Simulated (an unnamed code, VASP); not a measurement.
# Ca13Si15P4O53 in two plane-wave programs, part 3 of 3

One calculation is typed for both programs; each brings its own data sets. How far apart do they land? Of the first pair: The structure shown is frame 79 of the unnamed code's trajectory.

VASP 6.6.1 and the unnamed code.

So far. Step 6 (VASP: single point, LDA, pair 2): The run ends at a pressure of -2.02 GPa, with forces up to 5.1 eV/Å.

### Step 9. VASP: single point, LDA, pair 3

Level of this step: LDA; plane waves and PAW (Si, Ca_sv, P, O) (VASP).

The same cell, functional (in two slightly different forms), mesh and smearing now go to VASP, with its own data sets.

The input, INCAR:

```
SYSTEM = Ca13Si15P4O53
PREC = Accurate
ENCUT = 520
EDIFF = 1E-06
NELM = 120
ISMEAR = 0
SIGMA = 0.025
LREAL = Auto
ALGO = Normal
GGA = PW92
NBANDS = 328
LORBIT = 11
LWAVE = .FALSE.
LCHARG = .FALSE.
ISIF = 2
LASPH = .TRUE.
GGA_COMPAT = .FALSE.
EFERMI = MIDGAP
NCORE = 2
```

The input, POSCAR:

```
Ca13Si15P4O53
1.0
   10.5040800000      0.0000000000      0.0000000000
    0.0000000000     10.5040800000      0.0000000000
    0.0000000000      0.0000000000     10.5040800000
Si Ca P O
15 13 4 53
Direct
    0.8074291133      0.3479695509      0.1592524048
    0.7797541527      0.3112028850      0.8584854647
    0.1718951112      0.9863291216      0.0304643529
    0.8489748745      0.9874734389      0.3327088141
    0.8425583202      0.6012140045      0.0976096907
    0.2610033435      0.2405351064      0.3444566302
    0.3610501824      0.9858264598      0.4294807351
    0.1153932567      0.8685387012      0.3083182916
    0.4775382518      0.5952448953      0.3988355001
    0.3622973169      0.3828321947      0.9469558495
    0.4329936558      0.0988282648      0.9972696324
    0.5725965530      0.4793470728      0.7698246776
    0.0569588198      0.5994718243      0.2847560186
    0.2955708639      0.4909235269      0.1834049246
    0.9911006009      0.2166491497      0.3175432784
    0.8817050137      0.1115185718      0.6203684663
    0.2559672051      0.0204130205      0.7288120426
    0.6545742226      0.7456435975      0.8671963656
    0.5808314484      0.8192816506      0.1736753719
    0.2153829750      0.6630661610      0.5787370241
    0.5651137463      0.7966142680      0.5616674664
    0.5366771769      0.1767408474      0.7085913283
    0.0665550910      0.5414467521      0.8413778265
    0.9642729301      0.4207603141      0.5824308269
    0.8074100730      0.6175314735      0.3965792340
    0.5864387933      0.1139652402      0.3048910519
    0.7762412320      0.0814654877      0.0506374666
    0.0596720512      0.2774540940      0.0036557223
    0.2298249823      0.2969893603      0.6247857975
    0.9134926619      0.8041922758      0.6607718144
    0.6252142025      0.3693897990      0.5084310097
    0.3090989406      0.7832289929      0.8663681160
    0.5590875165      0.3823085887      0.6428264065
    0.2259502974      0.6632375229      0.8662062741
    0.6895891882      0.4333268597      0.8597421193
    0.3202565099      0.3518727961      0.2543297462
    0.7188254469      0.1797396821      0.8176346715
    0.6020232138      0.6804879628      0.3588224766
    0.0128235885      0.5415609934      0.4105166754
    0.5872194424      0.6195687771      0.7113140799
    0.1368611054      0.1885933847      0.6439497795
    0.3704179709      0.5942357636      0.2833184820
    0.9776201248      0.8982509653      0.3720554299
    0.4355831258      0.7935773528      0.9361314841
    0.1355092497      0.9053815279      0.1547779529
    0.4242827549      0.0483145597      0.8492223974
    0.3317092025      0.8069531077      0.7149126815
    0.7719000617      0.4973210410      0.1803680094
    0.9065144211      0.1019032604      0.2574237820
    0.4720165878      0.9120456051      0.3445708715
    0.4375347484      0.4428850504      0.8278211895
    0.9254023199      0.6574492959      0.2200859095
    0.8178155536      0.7477475419      0.5573262961
    0.7484044295      0.4297472982      0.5177416775
    0.1389650498      0.1844045361      0.2692191986
    0.7537928119      0.7102383074      0.0458107707
    0.5539085765      0.0324540559      0.0701156122
    0.4343074310      0.2602131743      0.0010491162
    0.0618521565      0.0787979528      0.9843298985
    0.2176868417      0.9022779720      0.9090753307
    0.1479044333      0.5221970891      0.1972852454
    0.4097265063      0.6582299449      0.5109538389
    0.8336189366      0.2886687839      0.0125951059
    0.7763840336      0.0380728250      0.4497966504
    0.3665147257      0.1284834084      0.3654579935
    0.0127664679      0.6920739370      0.6963199062
    0.9624165086      0.2456283654      0.4620871128
    0.7482140273      0.9304289381      0.2335378253
    0.7044881608      0.2594515655      0.2127078240
    0.9499832446      0.3391063282      0.2234941090
    0.2102897160      0.9449185459      0.4082984897
    0.9072950701      0.3287674884      0.7729758342
    0.9842061370      0.9248882339      0.6348485541
    0.8210238307      0.8173109877      0.7692534710
    0.5311935933      0.4483781540      0.4221502502
    0.6202256647      0.2245603613      0.4915042536
    0.3482265939      0.2620791159      0.6912076069
    0.4113258848      0.0097980975      0.5753478648
    0.1442487110      0.7258036877      0.3343272328
    0.2494554497      0.3020159786      0.4770622463
    0.3036534375      0.0562352914      0.0782077060
    0.3709986976      0.4971496790      0.0559877686
    0.2143548031      0.3523583217      0.9169579820
    0.9284392350      0.5289087669      0.9905484345
    0.1696483652      0.4384772393      0.6577920199
```

The input, KPOINTS:

```
Automatic mesh
0
Gamma
1 1 1
0 0 0
```

Potentials, in the order of the species: Si, Ca_sv, P and O (LDA family, release 64).

Started as:

```bash
mpirun -np 8 vasp_gam
```

The program printed:

```text
[... set-up lines as in an earlier step ...]
 entering main loop
       N       E                     dE             d eps       ncg     rms          rms(c)
DAV:   1     0.646535128869E+04    0.64654E+04   -0.31097E+05   656   0.166E+03
DAV:   2    -0.612741591236E+02   -0.65266E+04   -0.63054E+04   784   0.464E+02
DAV:   3    -0.747176179023E+03   -0.68590E+03   -0.68200E+03   776   0.161E+02
DAV:   4    -0.775375050641E+03   -0.28199E+02   -0.28076E+02   864   0.306E+01
[...]
DAV:  17    -0.683953930225E+03   -0.11278E-06   -0.62783E-05   920   0.188E-02    0.877E-03
DAV:  18    -0.683953930147E+03    0.78478E-07   -0.10195E-05   784   0.635E-03    0.716E-03
DAV:  19    -0.683953929413E+03    0.73365E-06   -0.17141E-06   504   0.410E-03
   1 F= -.68395393E+03 E0= -.68395393E+03  d E =0.000000E+00
```

From OUTCAR (step 9):

```text
  Total      -16.2367896     -2.9927481     -8.5992195     16.2519614     -5.6512952    -17.1095625
  in kB      -22.4458824     -4.1372016    -11.8876376     22.4668560     -7.8124007    -23.6524114
  external PRESSURE =     -12.8235739 kB  Pullay stress =       0.0000000 kB

 POSITION                                       TOTAL-FORCE (eV/Angst)
 -----------------------------------------------------------------------------------
      8.48130      3.65510      1.67280         0.278506      0.884731     -0.017021
      8.19060      3.26890      9.01760         3.065458     -0.024100      0.207940
      1.80560     10.36048      0.32000         0.631009      1.053757      1.506689
      8.91770     10.37250      3.49480         0.209539     -3.932445      0.885212
      8.85030      6.31520      1.02530         2.161691      1.103930     -2.702447
      2.74160      2.52660      3.61820         2.385919     -0.713887     -2.922904
      3.79250     10.35520      4.51130         1.583972     -0.476430     -0.432185
      1.21210      9.12320      3.23860        -0.005827      3.327857     -0.428473
      5.01610      6.25250      4.18940         0.868515     -0.311887     -3.754746
      3.80560      4.02130      9.94690        -1.357295      0.364229     -0.452802
[...]
6.10110      8.60580      1.82430        -0.380784      0.124719      0.824756
      2.26240      6.96490      6.07910        -0.175326      0.208925      0.631484
      5.93600      8.36770      5.89980        -0.316096     -0.045108     -0.558565
[...]
-----------------------------------------------------------------------------------
    total drift:                               -0.022537     -0.001875     -0.033779

  FREE ENERGIE OF THE ION-ELECTRON SYSTEM (eV)
  ---------------------------------------------------
  free  energy   TOTEN  =      -683.9539294129 eV

  energy  without entropy=     -683.9539294129  energy(sigma->0) =     -683.95392941

[... 2 parts as in an earlier step ...]

[... 1 further part left out ...]
[key lines of the parts left out:]
E-fermi :   3.6041
```

The run ends at a pressure of -1.28 GPa, with forces up to 5.4 eV/Å.

### Step 10. Side by side

Forces on 9 of the 85 atoms, those with the largest forces and the largest differences (eV/Å; atoms numbered as in POSCAR):

| atom | unnamed code x, y, z | VASP x, y, z |
| --- | --- | --- |
| Si4 | 0.169, -3.857, 0.885 | 0.210, -3.932, 0.885 |
| Si6 | 2.329, -0.726, -2.912 | 2.386, -0.714, -2.923 |
| Si9 | 0.871, -0.263, -3.702 | 0.869, -0.312, -3.755 |
| Si14 | 2.576, 0.191, 4.705 | 2.575, 0.205, 4.726 |
| P30 | -0.668, -3.760, -0.401 | -0.678, -3.672, -0.327 |
| P31 | -3.871, -1.690, 0.196 | -3.712, -1.582, 0.232 |
| O54 | 3.749, 1.893, -0.536 | 3.445, 1.753, -0.558 |
| O77 | 0.824, 0.014, 0.185 | 0.641, 0.081, 0.089 |
| O80 | -0.598, 1.967, 1.856 | -0.635, 1.962, 2.070 |

The forces differ by 52 meV/Å r.m.s., which is 4.2 % of the r.m.s. force of 1.232 eV/Å (both taken over all components).

### Step 11. Outcome

```json
{"r.m.s. force difference (single point, LDA, pair 1)": "4.4 % of the r.m.s. force", "r.m.s. force difference (single point, LDA, pair 2)": "4.6 % of the r.m.s. force", "r.m.s. force difference (single point, LDA, pair 3)": "4.2 % of the r.m.s. force"}
```

The r.m.s. force difference is 4.6 % of the r.m.s. force (single point, LDA, pair 2), beyond the 3 % picked in this series as the mark of a large difference. What causes the difference of the single point, LDA, pair 1 pair stays open here. What causes the difference of the single point, LDA, pair 2 pair stays open here. What causes the difference of the single point, LDA, pair 3 pair stays open here. Such differences can come from data sets, numerical settings and the points named under the comparisons, not from the functional's error against experiment.

[Lines on the potential files, build, host, timing and source positions are cut from VASP's logs without a mark.]

[Logs are printed without paths, hosts, clocks, repeated set-up lines and the standing remarks that a program may print on its own settings, such as how far it seeks lower states.]

[Hosts, paths, dates, database ids (printed as entryN), source tags and the programs' standing remarks are cut or masked in the printed files.]

[VASP runs that did not converge can be left out without a line of their own.]
